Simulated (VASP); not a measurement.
# Mn2B (Fm-3m) in VASP: a series of runs

The runs below take Mn2B through single point, with PBEsol.

Program: VASP 6.6.1. These are calculated values, not measurements. Logs are shortened: lines on timing, memory, paths and dates and some standing lists are left out, and cuts for length are marked.

## Step 1: The cell of the first run

The structure is cubic, space group Fm-3m (No. 225). The conventional cell has a = 4.859 Å, b = 4.859 Å, c = 4.859 Å, α = 90.00°, β = 90.00°, γ = 90.00°. Within 2.8 Å of Mn (site symmetry -43m) lie 4 B at 2.10 Å and 6 Mn at 2.43 Å. Within 2.8 Å of B (site symmetry m-3m) lie 8 Mn at 2.10 Å.

## Step 2: Single point, PBEsol, collinear spin, ferromagnetic start (9.56 Å³/atom)

File INCAR:

```
SYSTEM = Mn2B
ALGO     = Normal         ! electronic algorithm
EDIFF    = 1E-7           ! SCF threshold, eV
ENCUT    = 520            ! plane-wave cutoff, eV
GGA      = PS             ! functional
ISIF     = 2              ! what is computed and relaxed
ISMEAR   = 0              ! smearing method
ISPIN    = 2              ! spin polarisation
LASPH    = .True.         ! aspherical terms in the spheres
LCHARG   = .True.         ! write CHGCAR
LELF     = .True.         ! ELF
LMAXMIX  = 4              ! l up to which the mixer works
LORBIT   = 11             ! projections on sites
LREAL    = .False.        ! projectors in reciprocal space
LVHAR    = .True.       
LWAVE    = .False.        ! write WAVECAR
MAGMOM   = 1.81 1.81 0    ! initial moments
NBANDS   = 26             ! bands
NELM     = 150            ! most SCF steps
PREC     = Accurate       ! precision mode
SIGMA    = 0.05           ! smearing width, eV
```

File KPOINTS:

```
k-points
0
Gamma
  12 12 12
  0 0 0
```

File POSCAR:

```
Mn2B
1.0
    0.0000000000      2.4296859347      2.4296859347
    2.4296859347      0.0000000000      2.4296859347
    2.4296859347      2.4296859347      0.0000000000
Mn B
2 1
Direct
    0.2500000000      0.2500000000      0.2500000000
    0.7500000000      0.7500000000      0.7500000000
    0.0000000000      0.0000000000      0.0000000000
```

Potentials or basis: VASP PAW PBE potentials, release 64 (Mn_pv, B).

The run is started by

```bash
> cat potpaw_PBE.64/Mn_pv/POTCAR potpaw_PBE.64/B/POTCAR > POTCAR
> mpirun -np 1 vasp_std > vasp.out
```

OUTCAR:

```text
SYSTEM = Mn2B
   EDIFF = 1E-7
   ENCUT = 520
   GGA = PS
   ISIF = 2
   ISMEAR = 0
   ISPIN = 2
   LASPH = .True.
   LORBIT = 11
   LREAL = .False.
   NELM = 150
   PREC = Accurate

 ion  position               nearest neighbor table
   1  0.250  0.250  0.250-   3 2.10   3 2.10   3 2.10   3 2.10   2 2.43   2 2.43   2 2.43   2 2.43
                             2 2.43   2 2.43
   2  0.750  0.750  0.750-   3 2.10   3 2.10   3 2.10   3 2.10   1 2.43   1 2.43   1 2.43   1 2.43
                             1 2.43   1 2.43
   3  0.000  0.000  0.000-   2 2.10   2 2.10   2 2.10   1 2.10   2 2.10   1 2.10   1 2.10   1 2.10

  LATTYP: Found a face centered cubic cell.
 ALAT       =     4.8593718694

  Lattice vectors:

 A1 = (   0.0000000000,   2.4296859347,   2.4296859347)
 A2 = (   2.4296859347,   0.0000000000,   2.4296859347)
 A3 = (   2.4296859347,   2.4296859347,   0.0000000000)

Analysis of symmetry for initial positions (statically):
=====================================================================
 Subroutine PRICEL returns:
 Original cell was already a primitive cell.

 Routine SETGRP: Setting up the symmetry group for a
 face centered cubic supercell.

 Subroutine GETGRP returns: Found 48 space group operations
 (whereof 48 operations were pure point group operations)
 out of a pool of 48 trial point group operations.

The static configuration has the point symmetry O_h .

Analysis of symmetry for dynamics (positions and initial velocities):
=====================================================================
 Subroutine PRICEL returns:
 Original cell was already a primitive cell.

 Routine SETGRP: Setting up the symmetry group for a
 face centered cubic supercell.

 Subroutine GETGRP returns: Found 48 space group operations
 (whereof 48 operations were pure point group operations)
 out of a pool of 48 trial point group operations.

The dynamic configuration has the point symmetry O_h .

Analysis of structural, dynamic, and magnetic symmetry:
=====================================================================
 Subroutine PRICEL returns:
 Original cell was already a primitive cell.

 Routine SETGRP: Setting up the symmetry group for a
 face centered cubic supercell.

 Subroutine GETGRP returns: Found 48 space group operations
 (whereof 48 operations were pure point group operations)
[... 120 lines left out ...]
   EFERMI_NEDOS =   21; number of points for ismear=-14 and -15
   IALGO  =     38    algorithm
   IMIX   =      4    mixing-type and parameters
     AMIX     =   0.40;   BMIX     =  1.00
     AMIX_MAG =   1.60;   BMIX_MAG =  1.00
  volume/ion in A,a.u.               =       9.56        64.53
  Fermi-wavevector in a.u.,A,eV,Ry     =   1.643037  3.104890 36.729890  2.699571
  Thomas-Fermi vector in A             =   2.733239
   LORBIT       =     11    0 simple, 1 ext, 2 COOP (PROOUT), +10 PAW based schemes
   GGA     = PS    functional components
   LHFCALC =     F    Hartree Fock is set to
   AEXX    =    0.0000 exact exchange contribution
   IVDW    =     0    specifies the selected vdW correction
   LEPSILON=     F    determine dielectric tensor
   LRPA    =     F    only Hartree local field effects (RPA)
 spin polarized calculation
 Gauss-broadening in eV      SIGMA  =   0.05
  energy-cutoff  :      520.00
  volume of cell :       28.69
 maximum number of plane-waves:       789
 NGX is ok and might be reduce to    28
   NGX = 13   NGY = 13   NGZ = 13

 number of electron      29.0000018 magnetization       3.3536546

 Free energy of the ion-electron system (eV)
  ---------------------------------------------------
  ext. energy  EPLUGINS =         0.00000000
  ---------------------------------------------------
  free energy    TOTEN  =       -26.52792854 eV

  energy without entropy =      -26.52479364  energy(sigma->0) =      -26.52636109

 E-fermi :   9.3653     XC(G=0): -13.5005

 val. band max:        9.3632057788   @ k =  -0.3333   0.5000   0.1667
 cond. band min:       9.3746741808   @ k =  -0.0833   0.0833   0.0000
 fundamental gap:      0.0114684021
 Fermi energy:         9.3653319759

 spin component 1

 k-point     1 :       0.0000    0.0000    0.0000
  band No.  band energies     occupation
      1     -39.4052      1.00000
      2     -39.4052      1.00000
      3     -39.4052      1.00000
      4     -39.0336      1.00000
      5     -39.0336      1.00000
      6     -39.0336      1.00000
[... 685 lines left out ...]
     25      26.8183      0.00000
     26      27.8670      0.00000

 [... further k-points ...]

 spin component 2

 k-point     1 :       0.0000    0.0000    0.0000
  band No.  band energies     occupation
      1     -37.5879      1.00000
      2     -37.5879      1.00000
      3     -37.5879      1.00000
      4     -37.1931      1.00000
      5     -37.1931      1.00000
      6     -37.1931      1.00000
[... 685 lines left out ...]
     25      27.3269      0.00000
     26      28.4737      0.00000

 [... further k-points ...]
[... 5 lines left out ...]
  --------------------------------------------------------------------------------------
  -------------------------------------------------------------------------------------
  Total        1.7043549      1.7043549      1.7043549      0.0000000      0.0000000      0.0000000
  in kB       95.1897553     95.1897553     95.1897553      0.0000000      0.0000000      0.0000000
  external PRESSURE =      95.1897553 kB  Pullay stress =       0.0000000 kB

 VOLUME and BASIS-vectors are now :
 -----------------------------------------------------------------------------
  energy-cutoff  :      520.00
  volume of cell :       28.69
      direct lattice vectors                 reciprocal lattice vectors
     0.000000000  2.429685935  2.429685935    -0.205787914  0.205787914  0.205787914
     2.429685935  0.000000000  2.429685935     0.205787914 -0.205787914  0.205787914
     2.429685935  2.429685935  0.000000000     0.205787914  0.205787914 -0.205787914

 POSITION                                       TOTAL-FORCE (eV/Angst)
 -----------------------------------------------------------------------------------
      1.21484      1.21484      1.21484         0.000000      0.000000      0.000000
      3.64453      3.64453      3.64453        -0.000000     -0.000000     -0.000000
      0.00000      0.00000      0.00000         0.000000      0.000000      0.000000
 -----------------------------------------------------------------------------------
    total drift:                                0.000000      0.000000      0.000000

  FREE ENERGIE OF THE ION-ELECTRON SYSTEM (eV)
  ---------------------------------------------------
  free  energy   TOTEN  =       -26.5279285436 eV

  energy  without entropy=      -26.5247936377  energy(sigma->0) =      -26.52636109

 total charge

# of ion       s       p       d       tot
------------------------------------------
    1        0.407   6.416   5.261  12.083
    2        0.407   6.416   5.261  12.083
    3        0.727   1.255   0.000   1.982
--------------------------------------------------
tot          1.541  14.086  10.522  26.149

 magnetization (x)

# of ion       s       p       d       tot
------------------------------------------
    1        0.008   0.003   1.701   1.712
    2        0.008   0.003   1.701   1.712
    3       -0.028  -0.101   0.000  -0.128
--------------------------------------------------
tot         -0.012  -0.095   3.403   3.296
```

OSZICAR:

```text
N       E                     dE             d eps       ncg     rms          rms(c)
DAV:   1     0.287192643472E+03    0.28719E+03   -0.16157E+04  7520   0.147E+03
DAV:   2    -0.187565407289E+02   -0.30595E+03   -0.28910E+03  7626   0.406E+02
DAV:   3    -0.324977854575E+02   -0.13741E+02   -0.13451E+02  7978   0.974E+01
DAV:   4    -0.326329100633E+02   -0.13512E+00   -0.13502E+00  7966   0.979E+00
DAV:   5    -0.326346561689E+02   -0.17461E-02   -0.17461E-02  7838   0.110E+00    0.272E+01
DAV:   6    -0.278732010034E+02    0.47615E+01   -0.22869E+01  7764   0.647E+01    0.130E+01
DAV:   7    -0.265491921296E+02    0.13240E+01   -0.47645E+00  7700   0.279E+01    0.504E+00
DAV:   8    -0.265376786137E+02    0.11514E-01   -0.78214E-02  7900   0.213E+00    0.224E+00
DAV:   9    -0.265295318852E+02    0.81467E-02   -0.85294E-03  8202   0.876E-01    0.730E-01
DAV:  10    -0.265275979839E+02    0.19339E-02   -0.52667E-03  7960   0.783E-01    0.292E-01
DAV:  11    -0.265278391889E+02   -0.24120E-03   -0.66103E-04  8152   0.271E-01    0.910E-02
DAV:  12    -0.265279308101E+02   -0.91621E-04   -0.10825E-04  7870   0.978E-02    0.272E-02
DAV:  13    -0.265279302165E+02    0.59362E-06   -0.39016E-06  7902   0.177E-02    0.106E-02
DAV:  14    -0.265279288272E+02    0.13893E-05   -0.25076E-07  7798   0.426E-03    0.436E-03
DAV:  15    -0.265279285361E+02    0.29106E-06   -0.48150E-08  4100   0.200E-03    0.795E-04
DAV:  16    -0.265279285436E+02   -0.75161E-08   -0.10712E-08  3942   0.861E-04
   1 F= -.26527929E+02 E0= -.26526361E+02  d E =-.313491E-02  mag=     3.3537
```

stdout:

```text
POSCAR found type information on POSCAR MnB
 POSCAR found :  2 types and       3 ions
 scaLAPACK will be used
 -----------------------------------------------------------------------------
|                                                                             |
|                                                                             |
|     You enforced a specific xc type in the INCAR file but a different       |
|     I HOPE YOU KNOW WHAT YOU ARE DOING!                                     |
|                                                                             |
 -----------------------------------------------------------------------------

 LDA part: xc-table for (Slater+PW92), standard interpolation
 POSCAR, INCAR and KPOINTS ok, starting setup
 FFT: planning ... GRIDC
 FFT: planning ... GRID_SOFT
 FFT: planning ... GRID
 WAVECAR not read
 entering main loop
```

Wall time 1.9 min (1 thread of Intel Xeon Platinum 8259CL at 2.50GHz (Skylake/Cascade Lake), shared host); peak memory 0.22 GiB.

What came out:

- Free energy: -26.5279 eV
- Pressure: 9.5 GPa
- Net moment: 3.35 μB per cell
- Site moments: Mn +1.71; B -0.13 μB
- Valence electrons inside the program's atomic spheres: Mn 12.08; B 1.98

Levels at points of the mesh, in eV from the Fermi level:
Spin up:
```tsv
k point	band 12	band 13	band 14	band 15	band 16	band 17	band 18	band 19	band 20	band 21
(0.00, 0.00, 0.00)	-3.73	0.19	0.19	0.19	1.69	1.69	6.70	6.70	6.70	6.80
(0.50, 0.00, 0.00)	-2.08	-1.22	-1.19	-1.19	-1.14	-1.14	-0.17	5.59	5.59	9.92
(0.50, 0.50, 0.00)	-2.46	-2.46	-0.99	-0.99	0.35	0.52	0.52	1.61	2.81	8.32
```
Spin down:
| k point | band 9 | band 10 | band 11 | band 12 | band 13 | band 14 | band 15 | band 16 | band 17 | band 18 |
| --- | --- | --- | --- | --- | --- | --- | --- | --- | --- | --- |
| (0.00, 0.00, 0.00) | -4.26 | -4.26 | -2.68 | -2.68 | 2.22 | 2.22 | 2.22 | 3.09 | 3.09 | 6.79 |
| (0.50, 0.00, 0.00) | -3.03 | -3.03 | -0.84 | -0.84 | 0.27 | 0.27 | 0.34 | 0.45 | 0.45 | 1.45 |
| (0.50, 0.50, 0.00) | -2.69 | -1.92 | -1.70 | -1.65 | -1.65 | 0.90 | 0.90 | 1.64 | 1.64 | 2.41 |

Caveat: the cell stands under pressure; the PAW data sets were made with another functional, which shifts forces and pressure a little.

## Step 3: Single point, PBEsol, collinear spin, ferromagnetic start (9.76 Å³/atom)

This run uses another cell than the first one, of 9.76 Å³/atom.

File INCAR:

```
SYSTEM = Mn2B
  PREC = Accurate
  ENCUT = 520
  EDIFF = 1E-7
  ISMEAR = 0
  SIGMA = 0.05
  LREAL = .FALSE.
  LASPH = .TRUE.
  NELM = 150
  ALGO = Normal
  ISIF = 2
  LWAVE = .FALSE.
  LCHARG = .TRUE.
  ISPIN = 2
  MAGMOM = 1.87 1.87 0
  LORBIT = 11
  LMAXMIX = 4
  GGA = PS
  LELF = .TRUE.
  LVHAR = .TRUE.
  NBANDS = 26
```

File KPOINTS:

```
Automatic mesh
0
G
  12 12 12
  0 0 0
```

File POSCAR:

```
Mn2B
1.0
    0.0000000000      2.4464429189      2.4464429189
    2.4464429189      0.0000000000      2.4464429189
    2.4464429189      2.4464429189      0.0000000000
Mn B
2 1
Direct
    0.2500000000      0.2500000000      0.2500000000
    0.7500000000      0.7500000000      0.7500000000
    0.0000000000      0.0000000000      0.0000000000
```

Potentials or basis: VASP PAW PBE potentials, release 64 (Mn_pv, B).

The run is started by

```bash
> cat potpaw_PBE.64/Mn_pv/POTCAR potpaw_PBE.64/B/POTCAR > POTCAR
> mpirun -np 1 vasp_std > vasp.out
```

It took 2.1 min on 1 thread of Intel Xeon Platinum 8259CL at 2.50GHz (Skylake/Cascade Lake), shared host; peak memory 0.22 GiB.

It converged, with:

```
Free energy                                           : -26.5546 eV
Pressure                                              : 4.8 GPa
Net moment                                            : 3.50 μB per cell
Site moments                                          : Mn +1.79; B -0.14 μB
Valence electrons inside the program's atomic spheres : Mn 12.04; B 1.96
```

Levels at points of the mesh, in eV from the Fermi level:
Spin up:
```
           k point  band 12  band 13  band 14  band 15  band 16  band 17  band 18  band 19  band 20  band 21
(0.00, 0.00, 0.00)    -3.64     0.14     0.14     0.14     1.61     1.61     6.58     6.58     6.58     6.70
(0.50, 0.00, 0.00)    -2.04    -1.23    -1.19    -1.19    -1.13    -1.13    -0.21     5.47     5.47     9.68
(0.50, 0.50, 0.00)    -2.42    -2.42    -1.00    -1.00     0.30     0.50     0.50     1.53     2.71     8.15
```
Spin down:
```tsv
k point	band 10	band 11	band 12	band 13	band 14	band 15	band 16	band 17
(0.00, 0.00, 0.00)	-4.10	-2.55	-2.55	2.26	2.26	2.26	3.08	3.08
(0.50, 0.00, 0.00)	-2.92	-0.75	-0.75	0.34	0.34	0.41	0.53	0.53
(0.50, 0.50, 0.00)	-1.80	-1.60	-1.59	-1.59	0.97	0.97	1.67	1.67
```

Caveat: the cell stands under pressure; the PAW data sets were made with another functional, which shifts forces and pressure a little.

(Continued in part 2 of 2.)
